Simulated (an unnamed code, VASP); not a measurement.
**Ta (Ta(310) slab) in two plane-wave programs**

One calculation is typed for both programs; each brings its own data sets. How far apart do they land? The cell is taken from a series of runs on this material, whose earlier steps may have relaxed, scaled, displaced or heated it; both programs get it as it stands.

Main program and level: unnamed code; plane waves, with VASP 6.6.1 beside it; PBE.

## 1. The starting structure

The cell holds 24 atoms: 24 Ta. Its edges and angles: a = 6.640 Å, b = 5.506 Å, c = 26.549 Å, α = 90.0°, β = 90.0°, γ = 107.5°. It derives from Ta. Slab of Ta cut on (3 1 0), 11.5 A thick, 2 x 1 surface cells, both faces free; (so at first; earlier steps may have moved the atoms). Lattice constants are starting values near those of PBE. Vacuum lies along c.

## 2. The unnamed code: single point, PBE

The unnamed code runs on its default PAW (the set named soft_2) files.

With cell and atoms fixed, the geometry can't cause a difference; cores, projectors, grids and the points listed under the comparison can.

Contents of input.yaml:

```yaml
crystal:
  lattice:
    - [6.64, 0.0, 0.0]
    - [-1.66, 5.24938, 0.0]
    - [0.0, 0.0, 26.54864]
  atoms:
    - { symbol: Ta, position: [0.30411, 0.21539, 0.29074] }
    - { symbol: Ta, position: [0.45388, 0.81506, 0.32112] }
    - { symbol: Ta, position: [0.10101, 0.4029, 0.36147] }
    - { symbol: Ta, position: [0.2505, 0.00153, 0.39934] }
    - { symbol: Ta, position: [0.40047, 0.60157, 0.44136] }
    - { symbol: Ta, position: [0.04974, 0.1991, 0.48063] }
    - { symbol: Ta, position: [0.20026, 0.8009, 0.51937] }
    - { symbol: Ta, position: [0.34953, 0.39843, 0.55864] }
    - { symbol: Ta, position: [0.9995, 0.99847, 0.60066] }
    - { symbol: Ta, position: [0.14899, 0.5971, 0.63853] }
    - { symbol: Ta, position: [0.29612, 0.18494, 0.67888] }
    - { symbol: Ta, position: [0.44589, 0.78461, 0.70926] }
    - { symbol: Ta, position: [0.80411, 0.21539, 0.29074] }
    - { symbol: Ta, position: [0.95388, 0.81506, 0.32112] }
    - { symbol: Ta, position: [0.60101, 0.4029, 0.36147] }
    - { symbol: Ta, position: [0.7505, 0.00153, 0.39934] }
    - { symbol: Ta, position: [0.90047, 0.60157, 0.44136] }
    - { symbol: Ta, position: [0.54974, 0.1991, 0.48063] }
    - { symbol: Ta, position: [0.70026, 0.8009, 0.51937] }
    - { symbol: Ta, position: [0.84953, 0.39843, 0.55864] }
    - { symbol: Ta, position: [0.4995, 0.99847, 0.60066] }
    - { symbol: Ta, position: [0.64899, 0.5971, 0.63853] }
    - { symbol: Ta, position: [0.79612, 0.18494, 0.67888] }
    - { symbol: Ta, position: [0.94589, 0.78461, 0.70926] }
kpoints:
  mp_grid: { grid: [6, 7, 1] }
hamiltonian:
  xc: pbe
scf:
  occupations: { method: fermi_dirac, width: 0.1 }
output:
  forces: true
  populations: true
  dos:
    method: { smearing: { sigma: 0.08 } }
    de: 0.1
    projected: { site_lists: { Ta: [Ta] } }
  eigenvalues: true
  write_density: true
  write_potential: true
  volumetric_format: npy
```

The run is started by

```sh
$ dft run input.yaml --threads 6 --pin off --max-ram 102400MiB --backend cuda --events-out ev --progress --plain --runs-dir out
```

Numbers of over 12 decimals in the logs are rounded to 6 here.

The program printed:

```text
Engine: dft, x86_64-unknown-linux-gnu
Pseudopotentials: kind: paw
Pseudopotential: Ta, paw, valence charge 13, recommended cutoff 420 eV (normal), Ta.paw
Functional definition: PBE
  parameter kappa = 0.804
  parameter beta = 0.066725
  exchange = pbe_x(kappa = kappa, mu = beta*pi^2/3)
  correlation = pbe_c(beta = beta)
device memory: the entry about to start is reckoned to put 17.4 GiB on a device that reports 67.3 GiB free
GPU FFT provider: cuFFT
GPU libraries: cuBLAS 13.8.2, cuFFT 12.4.0, cuSOLVER 12.3.4
Crystal: 24 atoms, lattice volume = 925.376 Å³
Basis set: ecut = 420 eV, 18077 PW (Γ), exchange–correlation on 90×80×360 points (8 copies of the dense FFT grid, shifted against one another)
Bands: 188, of which v1, the nominal top of the filled ones, is band 156 counted from 1 (155 counted from 0)
Symmetry: 4 space group operations
Space group: P-1 (ITA 2), of the structure as read, at distance tolerance 9.7e-5 Å
k-points: 22 of 42
Non-local potential: Ta, projectors of the file, l = 0: 3, l = 1: 2, l = 2: 2, l = 3: 1
PAW form: soft (Blöchl's): semilocal exchange-correlation on the pseudo side does not see the compensation charge
PAW one-centre angular grid: Ta, 590 points (default); XC on 64 Gauss nodes
Initial density: superposition of atomic densities (neutral atoms: chi_scale 0, normalization atom), corrected by the library's trained network
Initial wavefunctions: pseudopotential atomic-orbital guess
GPU buffer pool allocated for 324000 grid points (all kernels)
GPU transforms: local potential and band sums: pruned to the plane-wave sphere, on 45×40×180
Functional: x = pbe(κ = 0.804, μ = 0.219515), c = pbe(β = 0.066725)
SCF iter   1: F=—  HF=-238363.888563 eV  |F-HF|=—  |Δ(HF+E_count)|=         —  Δρ=8.26e-3  dr2=2.13e1  ethr=1.77e-3  ⟨swp⟩=9.7  Hψ=20378  notcnv=0  defer=2
preconditioner: auto → LDOS  [metal: Δε(μ)=0.004 eV  Ē_g=3.719 eV  σ=0.100 eV  W_gap=0.01  n_scr=178 (ndim 8)  ℏωp=13.4 eV  f_vac=0.457  D(μ)=26.12/eV (n_scr^D=174)  β→1.0]
SCF iter   2: F=—  HF=-238363.452661 eV  |F-HF|=—  |Δ(HF+E_count)|=   4.36e-1  Δρ=3.30e-3  dr2=7.59e-1  ethr=1.77e-3  ⟨swp⟩=3.9  Hψ=5833  notcnv=0  defer=2
SCF iter   3: F=—  HF=-238363.425042 eV  |F-HF|=—  |Δ(HF+E_count)|=   2.76e-2  Δρ=9.82e-4  dr2=1.16e-1  ethr=2.43e-4  ⟨swp⟩=2.0  Hψ=5727  notcnv=0  defer=2
SCF iter   4: F=—  HF=-238363.423122 eV  |F-HF|=—  |Δ(HF+E_count)|=   1.92e-3  Δρ=2.05e-4  dr2=2.38e-3  ethr=3.71e-5  ⟨swp⟩=2.0  Hψ=4519  notcnv=0  defer=2
SCF iter   5: F=—  HF=-238363.419917 eV  |F-HF|=—  |Δ(HF+E_count)|=   3.21e-3  Δρ=7.17e-5  dr2=1.82e-4  ethr=7.62e-7  ⟨swp⟩=2.6  Hψ=5676  notcnv=0  defer=2
SCF iter   6: F=—  HF=-238363.419938 eV  |F-HF|=—  |Δ(HF+E_count)|=   2.08e-5  Δρ=2.11e-5  dr2=6.08e-6  ethr=5.84e-8  ⟨swp⟩=2.6  Hψ=5689  notcnv=0  defer=2
SCF iter   7: F=—  HF=-238363.421686 eV  |F-HF|=—  |Δ(HF+E_count)|=   1.75e-3  Δρ=6.74e-6  dr2=1.32e-6  ethr=1.95e-9  ⟨swp⟩=2.5  Hψ=7397  notcnv=0  defer=2
SCF iter   8: F=-238363.421686 eV  HF=-238363.421686 eV  |F-HF|=1.05e-8  |Δ(HF+E_count)|=   4.02e-7  Δρ=1.84e-6  dr2=8.09e-8  ethr=3.21e-11  ⟨swp⟩=16.4  Hψ=39482  notcnv=0
SCF 1 converged in 8 iterations: F = -238363.421686 eV  dr2 = 8.09e-8
  greatest PAW one-centre occupation: 1.000 electrons in one spin orbital (limit 2), on the Ta atom at site 21 (counted from 0), in its partial waves of l = 0
[...]
atom  13  Ta    -0.00258148     0.04371195     0.01970355
  atom  14  Ta     0.00643868    -0.00286920     0.00049823
  atom  15  Ta    -0.01054687    -0.02294312    -0.02544442
  atom  16  Ta     0.00297148    -0.01410221     0.01694689
  atom  17  Ta     0.00173423    -0.00150925     0.02378874
  atom  18  Ta     0.00666835     0.01852322     0.00183920
  atom  19  Ta    -0.00666835    -0.01852322    -0.00183920
  atom  20  Ta    -0.00173423     0.00150925    -0.02378874
  atom  21  Ta    -0.00297148     0.01410221    -0.01694689
  atom  22  Ta     0.01054687     0.02294312     0.02544442
  atom  23  Ta    -0.00643868     0.00286920    -0.00049823
  atom  24  Ta     0.00258148    -0.04371195    -0.01970355
  max |Σ_I F_I| component: 6.94e-18 eV/Å
--- Band table (eV; the first three rows and the last of 22) ---
  k-point 0: bands = [... 152 lower, 6.8995, 7.0263, 7.0392, 7.0671, 7.1331, 7.2474, 7.3476, 7.4467, ... 28 higher]
  k-point 1: bands = [... 152 lower, 6.9125, 6.9757, 7.0788, 7.1416, 7.2278, 7.2586, 7.3679, 7.3712, ... 28 higher]
  k-point 2: bands = [... 152 lower, 6.8452, 6.9307, 6.9610, 7.0469, 7.1280, 7.2686, 7.2768, 7.2908, ... 28 higher]
  k-point 21: bands = [... 152 lower, 6.3282, 6.3566, 6.3781, 6.4240, 6.4832, 6.6462, 6.7183, 6.7596, ... 28 higher]
--- Löwdin populations: 24 sites ---
  site symbol       q [e]
     0     Ta     12.9700
     1     Ta     12.8795
     2     Ta     12.9530
     3     Ta     12.8390
     4     Ta     12.8923
     5     Ta     12.9105
     6     Ta     12.9105
     7     Ta     12.8923
     8     Ta     12.8390
     9     Ta     12.9530
    10     Ta     12.8795
    11     Ta     12.9700
    12     Ta     12.9700
    13     Ta     12.8795
    14     Ta     12.9530
    15     Ta     12.8390
    16     Ta     12.8923
    17     Ta     12.9105
    18     Ta     12.9105
    19     Ta     12.8923
    20     Ta     12.8390
    21     Ta     12.9530
    22     Ta     12.8795
    23     Ta     12.9700
  spilling = 0.007124 (of n_electrons = 312.000000)
```

It took 12 s on 1 × NVIDIA H100 80GB HBM3 with 6 threads of AMD EPYC 7R13 (Zen 3), shared host; peak memory 1.5 GiB.

In the SCF lines HF is the Harris–Foulkes energy and dr2 the Hartree energy of the density residual, in eV; the loop may stop once dr2 is under the threshold and the program's other checks hold. Hψ counts applications of the Hamiltonian.

## 3. VASP: single point, PBE

The same cell, functional, mesh and smearing now go to VASP, with its own data sets.

Lines of VASP's logs that name or quote its potential files are left out.

Contents of INCAR:

```
SYSTEM = Ta
PREC = Accurate
ENCUT = 400
EDIFF = 1E-06
NELM = 120
ISMEAR = -1
SIGMA = 0.1
LREAL = .FALSE.
ALGO = Normal
GGA = PE
NBANDS = 163
LASPH = .TRUE.
LORBIT = 11
LWAVE = .FALSE.
LCHARG = .FALSE.
ISIF = 2
GGA_COMPAT = .FALSE.
KPAR = 4
```

Contents of POSCAR:

```
Ta
1.0
    6.6400000000      0.0000000000      0.0000000000
   -1.6600000000      5.2493800000      0.0000000000
    0.0000000000      0.0000000000     26.5486400000
Ta
24
Direct
    0.3041100000      0.2153900000      0.2907400000
    0.4538800000      0.8150600000      0.3211200000
    0.1010100000      0.4029000000      0.3614700000
    0.2505000000      0.0015300000      0.3993400000
    0.4004700000      0.6015700000      0.4413600000
    0.0497400000      0.1991000000      0.4806300000
    0.2002600000      0.8009000000      0.5193700000
    0.3495300000      0.3984300000      0.5586400000
    0.9995000000      0.9984700000      0.6006600000
    0.1489900000      0.5971000000      0.6385300000
    0.2961200000      0.1849400000      0.6788800000
    0.4458900000      0.7846100000      0.7092600000
    0.8041100000      0.2153900000      0.2907400000
    0.9538800000      0.8150600000      0.3211200000
    0.6010100000      0.4029000000      0.3614700000
    0.7505000000      0.0015300000      0.3993400000
    0.9004700000      0.6015700000      0.4413600000
    0.5497400000      0.1991000000      0.4806300000
    0.7002600000      0.8009000000      0.5193700000
    0.8495300000      0.3984300000      0.5586400000
    0.4995000000      0.9984700000      0.6006600000
    0.6489900000      0.5971000000      0.6385300000
    0.7961200000      0.1849400000      0.6788800000
    0.9458900000      0.7846100000      0.7092600000
```

Contents of KPOINTS:

```
Automatic mesh
0
Gamma
6 7 1
0 0 0
```

PAW data sets: Ta_pv (PBE family, release 64).

The run is started by

```sh
$ mpirun -np 4 vasp_std
```

The program printed:

```text
[banner, memory and clock lines left out]
running    4 mpi-ranks, on    1 nodes
 distrk:  each k-point on    1 cores,    4 groups
 distr:  one band on    1 cores,    1 groups

 POSCAR found type information on POSCAR Ta
 POSCAR found :  1 types and      24 ions
|                                                                             |
|               ----> ADVICE to this user running VASP <----                  |
|                                                                             |
|     You have a (more or less) 'large supercell' and for larger cells it     |
|     might be more efficient to use real-space projection operators.         |
|     Therefore, try LREAL= Auto in the INCAR file.                           |
|     Mind: For very accurate calculation, you might also keep the            |
|     reciprocal projection scheme (i.e. LREAL=.FALSE.).                      |
|                                                                             |

 LDA part: xc-table for (Slater+PW92), standard interpolation
 POSCAR, INCAR and KPOINTS ok, starting setup
 FFT: planning ... GRIDC
 FFT: planning ... GRID_SOFT
 FFT: planning ... GRID
 WAVECAR not read
 entering main loop
       N       E                     dE             d eps       ncg     rms          rms(c)
DAV:   1     0.224911701478E+04    0.22491E+04   -0.13378E+05  9020   0.123E+03
DAV:   2    -0.175716073994E+03   -0.24248E+04   -0.23638E+04  8174   0.384E+02
DAV:   3    -0.290316768219E+03   -0.11460E+03   -0.10883E+03  9256   0.715E+01
DAV:   4    -0.295903212812E+03   -0.55864E+01   -0.54832E+01  9416   0.136E+01
DAV:   5    -0.296128563772E+03   -0.22535E+00   -0.22397E+00  9664   0.237E+00    0.635E+01
DAV:   6    -0.354054625883E+03   -0.57926E+02   -0.26647E+02 10302   0.599E+01    0.443E+01
DAV:   7    -0.337046707566E+03    0.17008E+02   -0.69694E+02 10599   0.516E+01    0.397E+01
DAV:   8    -0.292229165853E+03    0.44818E+02   -0.25445E+02  9528   0.266E+01    0.196E+01
DAV:   9    -0.277414011862E+03    0.14815E+02   -0.56091E+01  9488   0.145E+01    0.102E+01
DAV:  10    -0.275209093251E+03    0.22049E+01   -0.65110E+00  9632   0.576E+00    0.699E+00
DAV:  11    -0.274505293855E+03    0.70380E+00   -0.87030E-01  9560   0.191E+00    0.594E+00
DAV:  12    -0.273579789130E+03    0.92550E+00   -0.46121E-01  8896   0.168E+00    0.400E+00
DAV:  13    -0.272958718941E+03    0.62107E+00   -0.11434E+00  9080   0.336E+00    0.133E+00
DAV:  14    -0.272973354656E+03   -0.14636E-01   -0.21708E-01  8376   0.108E+00    0.845E-01
[...]
DAV:  24    -0.272968753452E+03   -0.11750E-03   -0.24449E-05  7656   0.129E-02    0.539E-03
DAV:  25    -0.272968846042E+03   -0.92590E-04   -0.12459E-05  7456   0.108E-02    0.664E-03
DAV:  26    -0.272968942978E+03   -0.96936E-04   -0.43861E-06  6680   0.409E-03    0.393E-03
DAV:  27    -0.272969047793E+03   -0.10481E-03   -0.71396E-06  7080   0.612E-03    0.380E-03
DAV:  28    -0.272969069582E+03   -0.21790E-04   -0.71563E-07  5336   0.356E-03    0.151E-03
DAV:  29    -0.272969087576E+03   -0.17993E-04   -0.81699E-07  5424   0.146E-03    0.462E-04
DAV:  30    -0.272969092662E+03   -0.50862E-05   -0.27617E-07  5112   0.780E-04    0.315E-04
DAV:  31    -0.272969093555E+03   -0.89272E-06   -0.66068E-08  4824   0.380E-04
   1 F= -.27296909E+03 E0= -.27250993E+03  d E =-.918331E+00
```

(Part 1 of 2 ends here.)

[Lines on the potential files, build, host, timing and source positions are cut from VASP's logs without a mark.]

[Logs are printed without paths, hosts, clocks, repeated set-up lines and the standing remarks that a program may print on its own settings, such as how far it seeks lower states.]

[Hosts, paths, dates, database ids (printed as entryN), source tags and the programs' standing remarks are cut or masked in the printed files.]

[VASP runs that did not converge can be left out without a line of their own.]
